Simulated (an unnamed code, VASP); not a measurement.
## SnTe: VASP beside the unnamed code

Wanted: the spread between two codes on one cell, functional and k mesh. The cell is taken from a series of runs on this material, whose earlier steps may have relaxed, scaled, displaced or heated it; both programs get it as it stands.

Method: plane waves, with VASP 6.6.1 beside it; PBE, spin-orbit coupling, in the unnamed code.

### Step 1. Starting point

The cell holds 8 atoms: 4 Sn and 4 Te. Its edges and angles: a = 4.700 Å, b = 4.545 Å, c = 41.600 Å, α = 90.0°, β = 90.0°, γ = 90.0°. Vacuum lies along c.

As a file:

```xyz
8
Lattice="4.6996 0.0000 0.0000 0.0000 4.5447 0.0000 0.0000 0.0000 41.6000" Properties=species:S:1:pos:R:3
Sn    0.3732    1.1362   16.2449
Sn    2.7321    3.4085   19.1524
Sn    4.3264    3.4085   25.3551
Sn    1.9675    1.1362   22.4476
Te    2.4321    3.4085   16.2118
Te    0.0743    1.1362   19.1564
Te    2.2675    1.1362   25.3882
Te    4.6253    3.4085   22.4436
```

### Step 2. VASP: single point, PBE, spin-orbit coupling

A single point takes one fixed geometry, so differences don't come from the geometry; what else differs is listed under the comparison.

Lines of VASP's logs that name or quote its potential files are left out.

The input, INCAR:

```
SYSTEM = SnTe
PREC = Accurate
ENCUT = 400
EDIFF = 1E-06
NELM = 200
ISMEAR = -1
SIGMA = 0.02
LREAL = .FALSE.
ALGO = Normal
GGA = PE
LNONCOLLINEAR = .TRUE.
MAGMOM = 0 0 0 0 0 0 0 0 0 0 0 0 0 0 0 0 0 0 0 0 0 0 0 0
NBANDS = 98
GGA_COMPAT = .FALSE.
LASPH = .TRUE.
LSORBIT = .TRUE.
LORBIT = 11
LWAVE = .FALSE.
LCHARG = .FALSE.
ISIF = 2
LDIPOL = .TRUE.
IDIPOL = 3
DIPOL = 0.5 0.5 0.5
LVHAR = .TRUE.
EFERMI = MIDGAP
NELMDL = -8
KPAR = 2
```

The input, POSCAR:

```
SnTe
1.0
    4.6996032096      0.0000000000      0.0000000000
    0.0000000000      4.5447197930      0.0000000000
    0.0000000000      0.0000000000     41.6000000000
Sn Te
4 4
Direct
    0.0794067284      0.2500000000      0.3905027063
    0.5813456068      0.7500000000      0.4603945484
    0.9205932716      0.7500000000      0.6094972937
    0.4186543932      0.2500000000      0.5396054516
    0.5175061868      0.7500000000      0.3897058826
    0.0158126123      0.2500000000      0.4604911314
    0.4824938132      0.2500000000      0.6102941174
    0.9841873877      0.7500000000      0.5395088686
```

The input, KPOINTS:

```
Automatic mesh
0
Gamma
4 4 1
0 0 0
```

The projector-augmented-wave data sets are Sn_d and Te (PBE family, release 64).

The run is started by

```sh
$ mpirun -np 2 vasp_ncl
```

Numbers of over 12 decimals in the logs are rounded to 6 here.

What it wrote:

```text
[banner, memory and clock lines left out]
running    2 mpi-ranks, on    1 nodes
 distrk:  each k-point on    1 cores,    2 groups
 distr:  one band on    1 cores,    1 groups

 POSCAR found type information on POSCAR SnTe
 POSCAR found :  2 types and       8 ions
 LDA part: xc-table for (Slater+PW92), standard interpolation
 POSCAR, INCAR and KPOINTS ok, starting setup
 FFT: planning ... GRIDC
 FFT: planning ... GRID_SOFT
 FFT: planning ... GRID
 WAVECAR not read
 entering main loop
       N       E                     dE             d eps       ncg     rms          rms(c)
DAV:   1     0.590932572504E+03    0.59093E+03   -0.29960E+04  2180   0.110E+03
DAV:   2     0.334177499757E+02   -0.55751E+03   -0.54578E+03  2168   0.281E+02
DAV:   3    -0.277039021931E+02   -0.61122E+02   -0.60353E+02  2044   0.115E+02
DAV:   4    -0.306596831814E+02   -0.29558E+01   -0.29397E+01  2102   0.282E+01
DAV:   5    -0.308064214501E+02   -0.14674E+00   -0.14665E+00  2352   0.586E+00
DAV:   6    -0.308117729919E+02   -0.53515E-02   -0.53510E-02  2654   0.115E+00
DAV:   7    -0.308119181909E+02   -0.14520E-03   -0.14519E-03  2656   0.168E-01
DAV:   8    -0.308119243290E+02   -0.61382E-05   -0.61374E-05  2668   0.323E-02    0.998E+00
DAV:   9    -0.304987203109E+02    0.31320E+00   -0.55900E-01  2060   0.352E+00    0.650E+00
DAV:  10    -0.304858802993E+02    0.12840E-01   -0.20973E-01  2380   0.148E+00    0.341E+00
DAV:  11    -0.304840222622E+02    0.18580E-02   -0.21140E-02  2572   0.817E-01    0.648E-01
DAV:  12    -0.304803637556E+02    0.36585E-02   -0.74648E-03  2102   0.532E-01    0.444E-01
DAV:  13    -0.304795760355E+02    0.78772E-03   -0.30159E-03  2302   0.197E-01    0.167E-01
DAV:  14    -0.304788286209E+02    0.74741E-03   -0.52899E-04  2022   0.107E-01    0.670E-02
[...]
DAV:  23    -0.304792341587E+02   -0.39405E-04   -0.78598E-07  1372   0.212E-03    0.180E-03
DAV:  24    -0.304792653360E+02   -0.31177E-04   -0.51551E-07  1230   0.166E-03    0.964E-04
DAV:  25    -0.304792845692E+02   -0.19233E-04   -0.35994E-07  1232   0.126E-03    0.866E-04
DAV:  26    -0.304792959244E+02   -0.11355E-04   -0.25428E-07  1186   0.883E-04    0.259E-04
DAV:  27    -0.304793003194E+02   -0.43950E-05   -0.85627E-08  1190   0.566E-04    0.194E-04
DAV:  28    -0.304793038586E+02   -0.35393E-05   -0.93441E-08  1158   0.498E-04    0.750E-05
DAV:  29    -0.304793050097E+02   -0.11510E-05   -0.20374E-08  1156   0.310E-04    0.480E-05
DAV:  30    -0.304793057660E+02   -0.75632E-06   -0.89014E-09  1108   0.250E-04
   1 F= -.30479306E+02 E0= -.30479306E+02  d E =-.631745E-13  mag=    -0.0000    -0.0000     0.0000
```

Parts of OUTCAR (step 2):

```text
ion  position               nearest neighbor table
   1  0.079  0.250  0.391-   6 2.93   5 3.07   5 3.07   5 3.48   5 3.48
   2  0.581  0.750  0.460-   5 2.96   6 3.05   6 3.05   6 3.50   6 3.50
   3  0.921  0.750  0.609-   8 2.93   7 3.07   7 3.07   7 3.48   7 3.48
   4  0.419  0.250  0.540-   7 2.96   8 3.05   8 3.05   8 3.50   8 3.50
   5  0.518  0.750  0.390-   2 2.96   1 3.07   1 3.07   1 3.48   1 3.48
   6  0.016  0.250  0.460-   1 2.93   2 3.05   2 3.05   2 3.50   2 3.50
   7  0.482  0.250  0.610-   4 2.96   3 3.07   3 3.07   3 3.48   3 3.48
   8  0.984  0.750  0.540-   3 2.93   4 3.05   4 3.05   4 3.50   4 3.50

  LATTYP: Found a simple orthorhombic cell.
 ALAT       =     4.5447197930
 B/A-ratio  =     1.0340798605
 C/A-ratio  =     9.1534796192

 Subroutine GETGRP returns: Found  4 space group operations
 (whereof  2 operations were pure point group operations)

The static configuration has the point symmetry S_2 .
 The point group associated with its full space group is C_2h.

 Found      9 irreducible k-points:

   k-points           NKPTS =      9   k-points in BZ     NKDIM =      9   number of bands    NBANDS=     98

   dimension x,y,z NGX =    32 NGY =   30 NGZ =  280
   dimension x,y,z NGXF=    64 NGYF=   60 NGZF=  560

   ENCUT  =  400.0 eV  29.40 Ry    5.42 a.u.   7.66  7.41 67.84*2*pi/ulx,y,z

   NELECT =      80.0000    total number of electrons

 k-points in reciprocal lattice and weights: Automatic mesh
   0.00000000  0.00000000  0.00000000       0.062
   0.25000000  0.00000000  0.00000000       0.125
   0.50000000  0.00000000  0.00000000       0.062
   0.00000000  0.25000000  0.00000000       0.125
   0.25000000  0.25000000  0.00000000       0.250
   0.50000000  0.25000000  0.00000000       0.125
   0.00000000  0.50000000  0.00000000       0.062
   0.25000000  0.50000000  0.00000000       0.125
   0.50000000  0.50000000  0.00000000       0.062

 dipolmoment           0.000000      0.000000      0.000000 electrons x Angstroem

 average (electrostatic) potential at core
       1-108.2893       2-108.3351       3-108.2893       4-108.3351       5 -95.3774
       6 -95.4784       7 -95.3774       8 -95.4784

 E-fermi :  -0.9630

 k-point     1 :       0.0000    0.0000    0.0000
  band No.  band energies     occupation
    ...
     76      -2.6556      1.00000
     77      -1.9947      1.00000
     78      -1.9947      1.00000
     79      -1.7015      1.00000
     80      -1.7015      1.00000
     81      -0.3159      0.00000
     82      -0.3159      0.00000
     83       0.9053      0.00000
     84       0.9053      0.00000
     85       1.2385      0.00000
    ...

 k-point     2 :       0.2500    0.0000    0.0000
  band No.  band energies     occupation
    ...
     76      -2.1945      1.00000
     77      -1.8361      1.00000
     78      -1.8361      1.00000
     79      -1.6324      1.00000
     80      -1.6324      1.00000
     81      -0.3775      0.00000
     82      -0.3775      0.00000
     83       0.3262      0.00000
     84       0.3262      0.00000
     85       0.4295      0.00000
    ...

 k-point     3 :       0.5000    0.0000    0.0000
  band No.  band energies     occupation
    ...
     76      -1.7414      1.00000
     77      -1.5598      1.00000
     78      -1.5598      1.00000
     79      -1.5486      1.00000
     80      -1.5486      1.00000
     81      -0.3606      0.00000
     82      -0.3606      0.00000
     83      -0.2154      0.00000
     84      -0.2154      0.00000
     85      -0.1086      0.00000
    ...

  Total       -0.3429426      0.1316710      0.3055568      0.0000000      0.0000000     -0.0752857
  in kB       -0.6184012      0.2374319      0.5509864      0.0000000      0.0000000     -0.1357568
  external PRESSURE =       0.0566724 kB  Pullay stress =       0.0000000 kB

  energy-cutoff  :      400.00
  volume of cell :      888.51
      direct lattice vectors                 reciprocal lattice vectors
     4.699603210  0.000000000  0.000000000     0.212783921  0.000000000  0.000000000
     0.000000000  4.544719793  0.000000000     0.000000000  0.220035568  0.000000000
     0.000000000  0.000000000 41.600000000     0.000000000  0.000000000  0.024038462

 POSITION                                       TOTAL-FORCE (eV/Angst)
 -----------------------------------------------------------------------------------
      0.37318      1.13618     16.24491         0.015520      0.000000     -0.001386
      2.73209      3.40854     19.15241        -0.000234      0.000000     -0.029580
      4.32642      3.40854     25.35509        -0.015520     -0.000000      0.001386
      1.96751      1.13618     22.44759         0.000234      0.000000      0.029580
      2.43207      3.40854     16.21176        -0.014122      0.000000     -0.021093
      0.07431      1.13618     19.15643         0.023119     -0.000000     -0.027774
      2.26753      1.13618     25.38824         0.014122     -0.000000      0.021093
      4.62529      3.40854     22.44357        -0.023119      0.000000      0.027774
 -----------------------------------------------------------------------------------
    total drift:                                0.000000      0.000000      0.000000

  FREE ENERGIE OF THE ION-ELECTRON SYSTEM (eV)
  ---------------------------------------------------
  free  energy   TOTEN  =       -30.4793057660 eV

  energy  without entropy=      -30.4793057660  energy(sigma->0) =      -30.47930577

 vacuum level on the upper side and lower side of the slab         3.014         3.014

 Spin-Orbit-Coupling matrix elements
 Ion:    1  E_soc:     -0.0964876
 Ion:    2  E_soc:     -0.0937312
 Ion:    3  E_soc:     -0.0964876
 Ion:    4  E_soc:     -0.0937312
 Ion:    5  E_soc:     -0.2061700
 Ion:    6  E_soc:     -0.2040580
 Ion:    7  E_soc:     -0.2061700
 Ion:    8  E_soc:     -0.2040580

 total charge
# of ion       s       p       d       tot
------------------------------------------
    1        1.353   0.760   9.971  12.084
    2        1.350   0.752   9.974  12.076
    3        1.353   0.760   9.971  12.084
    4        1.350   0.752   9.974  12.076
    5        1.383   1.965   0.021   3.370
    6        1.386   1.960   0.026   3.372
    7        1.383   1.965   0.021   3.370
    8        1.386   1.960   0.026   3.372
--------------------------------------------------
tot         10.945  10.873  39.984  61.802

 magnetization (x)
# of ion       s       p       d       tot
------------------------------------------
    1        0.000   0.000   0.000   0.000
    2        0.000   0.000   0.000   0.000
    3        0.000   0.000   0.000   0.000
    4        0.000   0.000   0.000   0.000
    5        0.000   0.000   0.000   0.000
    6        0.000   0.000   0.000   0.000
    7        0.000   0.000   0.000   0.000
    8        0.000   0.000   0.000   0.000
--------------------------------------------------
tot          0.000   0.000   0.000   0.000

 magnetization (y)
# of ion       s       p       d       tot
------------------------------------------
    1       -0.000  -0.000  -0.000  -0.000
    2        0.000  -0.000  -0.000  -0.000
    3       -0.000  -0.000  -0.000  -0.000
    4        0.000  -0.000  -0.000  -0.000
    5        0.000   0.000  -0.000   0.000
    6        0.000   0.000  -0.000   0.000
    7        0.000   0.000  -0.000   0.000
    8        0.000   0.000  -0.000   0.000
--------------------------------------------------
tot          0.000   0.000  -0.000  -0.000

 magnetization (z)
# of ion       s       p       d       tot
------------------------------------------
    1        0.000   0.000   0.000   0.000
    2        0.000   0.000   0.000   0.000
    3        0.000   0.000   0.000   0.000
    4        0.000   0.000   0.000   0.000
    5        0.000   0.000   0.000   0.000
    6        0.000   0.000   0.000   0.000
    7        0.000   0.000   0.000   0.000
    8        0.000   0.000   0.000   0.000
--------------------------------------------------
tot          0.000   0.000   0.000   0.000

[... 3 further parts left out ...]
```

[end of part 1 of 2]

[Lines on the potential files, build, host, timing and source positions are cut from VASP's logs without a mark.]

[Logs are printed without paths, hosts, clocks, repeated set-up lines and the standing remarks that a program may print on its own settings, such as how far it seeks lower states.]

[Hosts, paths, dates, database ids (printed as entryN), source tags and the programs' standing remarks are cut or masked in the printed files.]

[VASP runs that did not converge can be left out without a line of their own.]
